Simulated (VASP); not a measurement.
## Band-edge properties of SnMo (Fm-3m)

Aim: the gap of SnMo, the masses at its band edges and their response to strain. The cell is generated by rule, not measured, and may not be a known phase.

Main program and level: VASP 6.6.1; LDA; plane waves and PAW (Mo_sv, Sn_d), in the first sound run; inputs show where later runs differ.

The structure was built from a prototype and need not be the compound's stable phase.

## Step 1: The starting structure

Symmetry: Fm-3m, No. 225, cubic system. The conventional cell has a = 5.900 Å, b = 5.900 Å, c = 5.900 Å, α = 90.00°, β = 90.00°, γ = 90.00°. Nearest to Mo lie 6 Sn at 2.95 Å. Sn has 6 Mo at 2.95 Å nearest. Farther neighbours are not listed.

As a file:

```
Mo Sn
1.0
     0.00000    2.95000    2.95000
     2.95000    0.00000    2.95000
     2.95000    2.95000    0.00000
Mo Sn
1 1
Direct
  0.00000 0.00000 0.00000
  0.50000 0.50000 0.50000
```

## Step 2: Relaxation of the atoms

The cell is kept as given; the atoms are relaxed first, so that no residual force shifts the band edges.

File INCAR:

```
SYSTEM = SnMo
PREC = Accurate
ENCUT = 400
EDIFF = 1E-06
NELM = 100
ISMEAR = 0
SIGMA = 0.02
LREAL = .FALSE.
ALGO = Normal
GGA = CA
NBANDS = 20
LASPH = .TRUE.
LORBIT = 11
LWAVE = .FALSE.
LCHARG = .FALSE.
KPAR = 4
IBRION = 2
NSW = 40
ISIF = 2
EDIFFG = -0.005
```

File POSCAR:

```
SnMo
1.0
    0.0000000000      2.9500000000      2.9500000000
    2.9500000000      0.0000000000      2.9500000000
    2.9500000000      2.9500000000      0.0000000000
Mo Sn
1 1
Direct
    0.0000000000      0.0000000000      0.0000000000
    0.5000000000      0.5000000000      0.5000000000
```

File KPOINTS:

```
Automatic mesh
0
Gamma
8 8 8
0 0 0
```

The projector-augmented-wave data sets are Mo_sv and Sn_d (LDA family, release 64).

Run with:

```console
$ mpirun -np 4 vasp_std
```

Log:

```text
[banner, memory and clock lines left out]
running    4 mpi-ranks, on    1 nodes
 distrk:  each k-point on    1 cores,    4 groups
 distr:  one band on    1 cores,    1 groups

 POSCAR found type information on POSCAR MoSn
 POSCAR found :  2 types and       2 ions
 LDA part: xc-table for (Slater(with rela. corr.)+CA(PZ))
 , standard interpolation
 POSCAR, INCAR and KPOINTS ok, starting setup
 FFT: planning ... GRIDC
 FFT: planning ... GRID_SOFT
 FFT: planning ... GRID
 WAVECAR not read
 entering main loop
       N       E                     dE             d eps       ncg     rms          rms(c)
DAV:   1     0.232673187270E+03    0.23267E+03   -0.12732E+04  1220   0.159E+03
DAV:   2     0.215757649696E+01   -0.23052E+03   -0.22525E+03  1192   0.448E+02
DAV:   3    -0.143253576940E+02   -0.16483E+02   -0.15972E+02  1336   0.109E+02
DAV:   4    -0.147711839042E+02   -0.44583E+00   -0.44312E+00  1304   0.188E+01
DAV:   5    -0.147822186211E+02   -0.11035E-01   -0.11032E-01  1356   0.316E+00    0.745E+00
DAV:   6    -0.141670141499E+02    0.61520E+00   -0.67612E+00  1228   0.136E+01    0.332E+00
DAV:   7    -0.139204212521E+02    0.24659E+00   -0.11395E+00  1268   0.802E+00    0.134E+00
DAV:   8    -0.139115626038E+02    0.88586E-02   -0.52129E-02  1332   0.196E+00    0.306E-01
DAV:   9    -0.139110739628E+02    0.48864E-03   -0.18175E-03  1276   0.376E-01    0.103E-01
DAV:  10    -0.139109424177E+02    0.13155E-03   -0.45829E-04  1440   0.266E-01    0.278E-02
DAV:  11    -0.139109424989E+02   -0.81233E-07   -0.13434E-05  1292   0.347E-02    0.891E-03
DAV:  12    -0.139109423415E+02    0.15739E-06   -0.10657E-06   748   0.772E-03
   1 F= -.13910942E+02 E0= -.13910339E+02  d E =-.139109E+02
 curvature:   0.00 expect dE= 0.000E+00 dE for cont linesearch  0.000E+00
 trial: gam= 0.00000 g(F)=  0.512E-60 g(S)=  0.000E+00 ort = 0.000E+00 (trialstep = 0.100E+01)
 search vector abs. value=  0.100E-09
 reached required accuracy - stopping structural energy minimisation
```

Elapsed: 6.6 s, on 4 MPI ranks of Intel Xeon Platinum 8259CL at 2.50GHz (Skylake/Cascade Lake), shared host; peak memory 0.56 GiB.

Lines that name or quote the potential files are left out of all logs, and their timing lines are given in words.

OUTCAR, selected parts (step 2):

```text
ion  position               nearest neighbor table
   1  0.000  0.000  0.000-   2 2.95   2 2.95   2 2.95   2 2.95   2 2.95   2 2.95
   2  0.500  0.500  0.500-   1 2.95   1 2.95   1 2.95   1 2.95   1 2.95   1 2.95

  LATTYP: Found a face centered cubic cell.
 ALAT       =     5.9000000000

 Subroutine GETGRP returns: Found 48 space group operations
 (whereof 48 operations were pure point group operations)

The static configuration has the point symmetry O_h .

 Found     29 irreducible k-points:

   k-points           NKPTS =     29   k-points in BZ     NKDIM =     29   number of bands    NBANDS=     20

   dimension x,y,z NGX =    28 NGY =   28 NGZ =   28
   dimension x,y,z NGXF=    56 NGYF=   56 NGZF=   56

   ENCUT  =  400.0 eV  29.40 Ry    5.42 a.u.   6.80  6.80  6.80*2*pi/ulx,y,z

   NELECT =      28.0000    total number of electrons

 k-points in reciprocal lattice and weights: Automatic mesh
   0.00000000  0.00000000  0.00000000       0.002
   0.12500000  0.00000000  0.00000000       0.016
   0.25000000  0.00000000  0.00000000       0.016
   0.37500000  0.00000000  0.00000000       0.016
   0.50000000  0.00000000  0.00000000       0.008
   0.12500000  0.12500000  0.00000000       0.012
   0.25000000  0.12500000  0.00000000       0.047
   0.37500000  0.12500000  0.00000000       0.047
   0.50000000  0.12500000  0.00000000       0.047
[...]
-0.37500000  0.50000000  0.12500000       0.023
  -0.25000000  0.50000000  0.25000000       0.012

 average (electrostatic) potential at core
       1 -74.8213       2 -99.2484

 E-fermi :   7.0259

 k-point     1 :       0.0000    0.0000    0.0000
  band No.  band energies     occupation
    ...
     11       6.2265      2.00000
     12       6.2265      2.00000
     13       6.2265      2.00000
     14       6.5430      2.00000
     15       6.5430      2.00000
     16       9.6391      0.00000
     17       9.6391      0.00000
     18       9.6391      0.00000
     19      13.2947      0.00000
     20      14.6759      0.00000

 k-point     2 :       0.1250    0.0000    0.0000
  band No.  band energies     occupation
    ...
     11       5.9266      2.00000
     12       6.0842      2.00000
     13       6.0842      2.00000
     14       6.4144      2.00000
     15       6.4144      2.00000
     16       8.7994      0.00000
     17      10.1850      0.00000
     18      10.1850      0.00000
     19      14.1237      0.00000
     20      14.8178      0.00000

 k-point     3 :       0.2500    0.0000    0.0000
  band No.  band energies     occupation
    ...
     11       4.8873      2.00000
     12       5.4747      2.00000
     13       5.4747      2.00000
     14       6.6499      2.00000
     15       6.6499      2.00000
     16       7.9274      0.00000
     17      11.2871      0.00000
     18      11.2871      0.00000
     19      13.2830      0.00000
     20      15.5278      0.00000

  Total       -6.5541421     -6.5541421     -6.5541421     -0.0000000     -0.0000000      0.0000000
  in kB     -204.5174596   -204.5174596   -204.5174596     -0.0000000     -0.0000000      0.0000000
  external PRESSURE =    -204.5174596 kB  Pullay stress =       0.0000000 kB

  energy-cutoff  :      400.00
  volume of cell :       51.34
      direct lattice vectors                 reciprocal lattice vectors
     0.000000000  2.950000000  2.950000000    -0.169491525  0.169491525  0.169491525
     2.950000000  0.000000000  2.950000000     0.169491525 -0.169491525  0.169491525
     2.950000000  2.950000000  0.000000000     0.169491525  0.169491525 -0.169491525

 POSITION                                       TOTAL-FORCE (eV/Angst)
 -----------------------------------------------------------------------------------
      0.00000      0.00000      0.00000         0.000000      0.000000      0.000000
      2.95000      2.95000      2.95000        -0.000000     -0.000000     -0.000000
 -----------------------------------------------------------------------------------
    total drift:                                0.000000      0.000000      0.000000

  FREE ENERGIE OF THE ION-ELECTRON SYSTEM (eV)
  ---------------------------------------------------
  free  energy   TOTEN  =       -13.9109423415 eV

  energy  without entropy=      -13.9097355416  energy(sigma->0) =      -13.91033894

 reached required accuracy - stopping structural energy minimisation

 total charge
# of ion       s       p       d       tot
------------------------------------------
    1        2.197   6.046   3.884  12.127
    2        1.157   1.163   9.983  12.303
--------------------------------------------------
tot          3.354   7.210  13.866  24.430

[... 3 further parts left out ...]
```

The k-mesh is coarse for a metal. The run keeps the 48 symmetry operations of its start, so it cannot find a distortion of lower symmetry.

The forces vanish from the start, and no atom moves.

Numbers from this step:

* SCF cycles: 12
* electrons: 28
* bands: 20
* irreducible k-points: 29
* symmetry operations: 48
* free energy (TOTEN): -13.91 eV
* energy at zero smearing: -13.91 eV
* Fermi energy: 7.026 eV
* pressure: -20.45 GPa
* metallic: yes

## Step 3: Bands on a dense mesh

A dense even mesh and a path are solved together, since either alone can miss a band edge.

Changes to INCAR since step 2:

```diff
@@ -10,3 +10,3 @@
 GGA = CA
-NBANDS = 20
+NBANDS = 26
 LASPH = .TRUE.
@@ -16,5 +16,2 @@
 KPAR = 4
-IBRION = 2
-NSW = 40
 ISIF = 2
-EDIFFG = -0.005
```

POSCAR is that of step 2.

File KPOINTS:

```
Automatic mesh
0
Gamma
12 12 12
0 0 0
```

File KPOINTS_OPT:

```
Line mode
24
Line-mode
Reciprocal
  0.00000000   0.00000000   0.00000000 GAMMA
  0.50000000   0.00000000   0.50000000 X

  0.50000000   0.00000000   0.50000000 X
  0.50000000   0.25000000   0.75000000 W

  0.50000000   0.25000000   0.75000000 W
  0.37500000   0.37500000   0.75000000 K

  0.37500000   0.37500000   0.75000000 K
  0.00000000   0.00000000   0.00000000 GAMMA

  0.00000000   0.00000000   0.00000000 GAMMA
  0.50000000   0.50000000   0.50000000 L

  0.50000000   0.50000000   0.50000000 L
  0.62500000   0.25000000   0.62500000 U

  0.62500000   0.25000000   0.62500000 U
  0.50000000   0.25000000   0.75000000 W

  0.50000000   0.25000000   0.75000000 W
  0.50000000   0.50000000   0.50000000 L

  0.50000000   0.50000000   0.50000000 L
  0.37500000   0.37500000   0.75000000 K

  0.62500000   0.25000000   0.62500000 U
  0.50000000   0.00000000   0.50000000 X
```

Run with:

```console
$ mpirun -np 4 vasp_std
```

Log:

```text
[... set-up lines as in an earlier step ...]
 entering main loop
       N       E                     dE             d eps       ncg     rms          rms(c)
DAV:   1     0.237320662796E+03    0.23732E+03   -0.11834E+04  4010   0.124E+03
DAV:   2     0.335483047734E+01   -0.23397E+03   -0.22365E+03  3888   0.371E+02
DAV:   3    -0.143667508710E+02   -0.17722E+02   -0.17365E+02  4368   0.908E+01
DAV:   4    -0.147828370182E+02   -0.41609E+00   -0.41563E+00  4238   0.144E+01
DAV:   5    -0.147917015342E+02   -0.88645E-02   -0.88636E-02  4544   0.225E+00    0.742E+00
DAV:   6    -0.141578064643E+02    0.63390E+00   -0.43052E+00  3960   0.103E+01    0.319E+00
DAV:   7    -0.139248015233E+02    0.23300E+00   -0.80429E-01  4124   0.597E+00    0.127E+00
DAV:   8    -0.139140472662E+02    0.10754E-01   -0.35948E-02  4456   0.131E+00    0.332E-01
DAV:   9    -0.139129420346E+02    0.11052E-02   -0.25936E-03  4536   0.373E-01    0.817E-02
DAV:  10    -0.139128604662E+02    0.81568E-04   -0.27682E-04  4718   0.181E-01    0.353E-02
DAV:  11    -0.139128592557E+02    0.12105E-05   -0.72895E-06  5148   0.232E-02    0.178E-02
DAV:  12    -0.139128591523E+02    0.10343E-06   -0.10679E-06  3018   0.753E-03
   1 F= -.13912859E+02 E0= -.13912125E+02  d E =-.146801E-02
 Start KPOINTS_OPT (optional k-point list driver)
k-point batch [1-72\240]
       N       E                     dE             ncg
DAV:   1    -0.883631599195E+04   -0.60856E+05     3992
DAV:   2    -0.253973961407E+05   -0.16561E+05     3804
DAV:   3    -0.266139747449E+05   -0.12166E+04     4622
DAV:   4    -0.266427784927E+05   -0.28804E+02     4278
DAV:   5    -0.266434096387E+05   -0.63115E+00     4574
DAV:   6    -0.266434365555E+05   -0.26917E-01     4638
DAV:   7    -0.266434378367E+05   -0.12812E-02     5158
DAV:   8    -0.266434378600E+05   -0.23273E-04     3628
DAV:   9    -0.266434378606E+05   -0.65977E-06     2712
[...]
k-point batch [217-240\240]
       N       E                     dE             ncg
DAV:   1     0.351817376104E+05   -0.24030E+05     1334
DAV:   2     0.296628093959E+05   -0.55189E+04     1268
DAV:   3     0.292509754049E+05   -0.41183E+03     1620
DAV:   4     0.292414822921E+05   -0.94931E+01     1360
DAV:   5     0.292412645438E+05   -0.21775E+00     1578
DAV:   6     0.292412566965E+05   -0.78473E-02     1470
DAV:   7     0.292412562977E+05   -0.39878E-03     1806
DAV:   8     0.292412562922E+05   -0.54736E-05     1126
DAV:   9     0.292412562921E+05   -0.10700E-06      808
```

It took 41 s on 4 MPI ranks; peak memory 0.83 GiB; 2.4 min of CPU time.

Parts of OUTCAR (step 3):

```text
The static configuration has the point symmetry O_h .

 Found     72 irreducible k-points:

   k-points           NKPTS =     72   k-points in BZ     NKDIM =     72   number of bands    NBANDS=     26

   NELECT =      28.0000    total number of electrons

 E-fermi :   6.9976

 k-point     1 :       0.0000    0.0000    0.0000
  band No.  band energies     occupation
    ...
     11       6.2118      2.00000
     12       6.2118      2.00000
     13       6.2118      2.00000
     14       6.5225      2.00000
     15       6.5225      2.00000
     16       9.6391      0.00000
     17       9.6391      0.00000
     18       9.6391      0.00000
     19      13.2937      0.00000
     20      14.6807      0.00000
    ...

 k-point     2 :       0.0833    0.0000    0.0000
  band No.  band energies     occupation
    ...
     11       6.0855      2.00000
     12       6.1913      2.00000
     13       6.1913      2.00000
     14       6.4068      2.00000
     15       6.4068      2.00000
     16       9.1878      0.00000
     17       9.8992      0.00000
     18       9.8992      0.00000
     19      13.8053      0.00000
     20      14.7099      0.00000
    ...

  Total       -6.5556152     -6.5556152     -6.5556152     -0.0000000      0.0000000     -0.0000000
  in kB     -204.5634274   -204.5634274   -204.5634274     -0.0000000      0.0000000     -0.0000000
  external PRESSURE =    -204.5634274 kB  Pullay stress =       0.0000000 kB

 POSITION                                       TOTAL-FORCE (eV/Angst)
 -----------------------------------------------------------------------------------
      0.00000      0.00000      0.00000         0.000000      0.000000     -0.000000
      2.95000      2.95000      2.95000        -0.000000     -0.000000      0.000000
 -----------------------------------------------------------------------------------
    total drift:                                0.000000      0.000000      0.000000

  FREE ENERGIE OF THE ION-ELECTRON SYSTEM (eV)
  ---------------------------------------------------
  free  energy   TOTEN  =       -13.9128591523 eV

  energy  without entropy=      -13.9113911449  energy(sigma->0) =      -13.91212515

 total charge
# of ion       s       p       d       tot
------------------------------------------
    1        2.201   6.047   3.874  12.122
    2        1.157   1.165   9.982  12.304
--------------------------------------------------
tot          3.357   7.211  13.857  24.425

[... 6 parts as in an earlier step ...]

[... 6 further parts left out ...]
```

Numbers from this step:

```yaml
bands: 26
irreducible_k_points: 72
fermi_energy: 6.998 eV
pressure: -20.46 GPa
```

Electronic bands along the path, in eV, zero at the Fermi level; # counts the bands kept:

```
          point     #1     #2     #3     #4     #5     #6    #7    #8
              Γ  -9.07  -0.79  -0.79  -0.79  -0.48  -0.48  2.64  2.64
0.52 of the way  -8.04  -2.59  -1.29  -0.77  -0.77  -0.26  2.13  2.13
              X  -7.12  -2.73  -1.65  -0.05   0.19   0.19  0.40  0.40
0.52 of the way  -6.97  -2.66  -1.98  -1.59   0.40   0.46  0.51  0.74
              W  -6.81  -2.41  -2.41  -2.31   0.40   0.63  0.63  0.80
0.52 of the way  -6.85  -2.64  -2.55  -1.80   0.08   0.28  0.75  1.22
              K  -6.87  -2.74  -2.59  -1.50  -0.26   0.22  0.81  1.32
0.52 of the way  -8.03  -2.41  -1.75  -1.66  -0.46  -0.05  1.40  2.33
              Γ  -9.07  -0.79  -0.79  -0.79  -0.48  -0.48  2.64  2.64
0.48 of the way  -8.35  -2.00  -1.49  -1.49  -0.39  -0.39  0.97  4.18
              L  -6.84  -4.37  -2.17  -2.17   0.08   0.08  0.62  4.73
0.48 of the way  -6.83  -3.92  -2.25  -1.99   0.04   0.09  0.55  3.16
              U  -6.87  -2.74  -2.59  -1.50  -0.26   0.22  0.81  1.32
0.48 of the way  -6.85  -2.64  -2.55  -1.80   0.08   0.28  0.75  1.22
              W  -6.81  -2.41  -2.41  -2.31   0.40   0.63  0.63  0.80
0.48 of the way  -6.82  -3.68  -2.27  -1.95   0.05   0.15  0.51  2.91
              L  -6.84  -4.37  -2.17  -2.17   0.08   0.08  0.62  4.73
0.48 of the way  -6.83  -3.92  -2.25  -1.99   0.04   0.09  0.55  3.16
              K  -6.87  -2.74  -2.59  -1.50  -0.26   0.22  0.81  1.32
      jump to U  -6.87  -2.74  -2.59  -1.50  -0.26   0.22  0.81  1.32
0.48 of the way  -7.04  -2.70  -1.93  -0.87  -0.22   0.35  0.52  1.24
              X  -7.12  -2.73  -1.65  -0.05   0.19   0.19  0.40  0.40
```

Of the projections kept (Mo, Sn), the largest for each band there; the rest of the weight can lie on other orbitals:

```
point       #1       #2       #3       #4       #5       #6       #7       #8
    Γ  Sn 0.84  Mo 0.97  Mo 0.97  Mo 0.97  Mo 0.94  Mo 0.94  Sn 0.93  Sn 0.93
    X  Sn 0.80  Sn 0.81  Mo 0.94  Mo 0.95  Sn 0.86  Sn 0.86  Mo 1.00  Mo 1.00
    W  Sn 0.83  Mo 0.54  Mo 0.54  Mo 0.63  Mo 1.00  Mo 0.82  Mo 0.82  Mo 0.89
    K  Sn 0.83  Mo 0.58  Sn 0.60  Mo 0.72  Mo 0.85  Mo 1.00  Mo 0.93  Mo 0.89
    Γ  Sn 0.84  Mo 0.97  Mo 0.97  Mo 0.97  Mo 0.94  Mo 0.94  Sn 0.93  Sn 0.93
    L  Sn 0.95  Mo 0.52  Mo 0.75  Mo 0.75  Mo 0.99  Mo 0.99  Mo 0.95  Sn 0.84
```

At -20.5 GPa the cell is away from the equilibrium volume of this level: left free, it would shrink.

(Part 1 of 3 ends here.)

[Lines on the potential files, build, host, timing and source positions are cut from VASP's logs without a mark.]

[Logs are printed without paths, hosts, clocks, repeated set-up lines and the standing remarks that a program may print on its own settings, such as how far it seeks lower states.]

[Hosts, paths, dates, database ids (printed as entryN), source tags and the programs' standing remarks are cut or masked in the printed files.]

[In band tables of VASP the shares of atoms and orbitals are scaled to a sum of 1 inside the atoms' spheres.]
